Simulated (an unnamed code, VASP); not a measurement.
## Two plane-wave programs on AlIn2

The input INCAR:

```
ALGO = Normal ; EDIFF = 1E-7
EDIFFG = -0.04 ; ENCUT = 600
GGA = PE ; IBRION = 2
ISIF = 3 ; ISMEAR = 0
LASPH = True ; LCHARG = False
LREAL = False ; LWAVE = False
NELM = 100 ; NSW = 90
PREC = Accurate ; SIGMA = 0.1
```

File KPOINTS:

```
k-points
0
Gamma
  6 6 6
```

The input POSCAR:

```
AlIn2
1.0
    0.0000000000      2.9989721000      2.9989721000
    2.9989721000      0.0000000000      2.9989721000
    2.9989721000      2.9989721000      0.0000000000
Al In
1 2
Direct
    0.0000000000      0.0000000000      0.0000000000
    0.2500000000      0.2500000000      0.2500000000
    0.7500000000      0.7500000000      0.7500000000
```

Input for the unnamed code:

```yaml
crystal:
  lattice:
    - [0.0, 2.9989721, 2.9989721]
    - [2.9989721, 0.0, 2.9989721]
    - [2.9989721, 2.9989721, 0.0]
  atoms:
    - { symbol: Al, position: [0.0, 0.0, 0.0] }
    - { symbol: In, position: [0.25, 0.25, 0.25] }
    - { symbol: In, position: [0.75, 0.75, 0.75] }
basis:
  ecutwfc: 420
kpoints:
  mp_grid: { grid: [6, 6, 6] }
hamiltonian:
  xc: pbe
scf:
  occupations: { method: gaussian, width: 0.1 }
  lower_state_search: "off"
output:
  forces: true
  stress: true
  eigenvalues: true
relax:
  adjacent_minimum: "off"
  f_tol: 0.04
  max_steps: 70
  cell: { stress_tol: 0.4 }
```

Change from the starting cell: species swapped into the NbH2 type (Fm-3m, No. 225).

Alike in both runs: task relaxation of cell and atoms; functional PBE; k mesh 6 × 6 × 6; occupations gaussian, width 0.1 eV; no spin polarisation.

```csv
,VASP,unnamed code
version,VASP 6.6.1,unnamed code
potentials or method,"VASP PAW PBE potentials, release 64 (Al, In_d)","scalar-relativistic, plane waves, PAW"
plane-wave cutoff (eV),600,420
valence electrons in the cell,29,29
```

The unnamed code gave:

| Item | Value |
| --- | --- |
| gap on the k mesh at the Fermi level, each at its own relaxed structure (eV) | none |
| relaxed volume (Å³/atom) | 26.41 |
| relaxed cell length with the largest relative difference (Å) | 4.821 |
| energy change over the relaxation (meV/atom) | -670 |

Q: What did VASP give for the same quantities?

A: gap on the k mesh at the Fermi level, each at its own relaxed structure (eV): none; relaxed volume (Å³/atom): 26.56; relaxed cell length with the largest relative difference (Å): 4.830; energy change over the relaxation (meV/atom): -669.

A gap of «none» marks a metal or a gap that the smearing closes.

Caveats: the volume moved by over 15 % (VASP).

How long it took:

- unnamed code: 20 s of wall time on 1 thread of an Intel Xeon at 2.5 GHz (Skylake/Cascade Lake), started by `dft run input.yaml --threads 1 --pin off --max-ram 2560MiB --backend cpu --events-out ev --progress --plain --runs-dir out`.

Each time is that of a single run on a host shared with other jobs, which can slow it. The unnamed code's time covers its whole relaxation, of 8 steps. The unnamed code was a development build. These times show the scale of the cost.
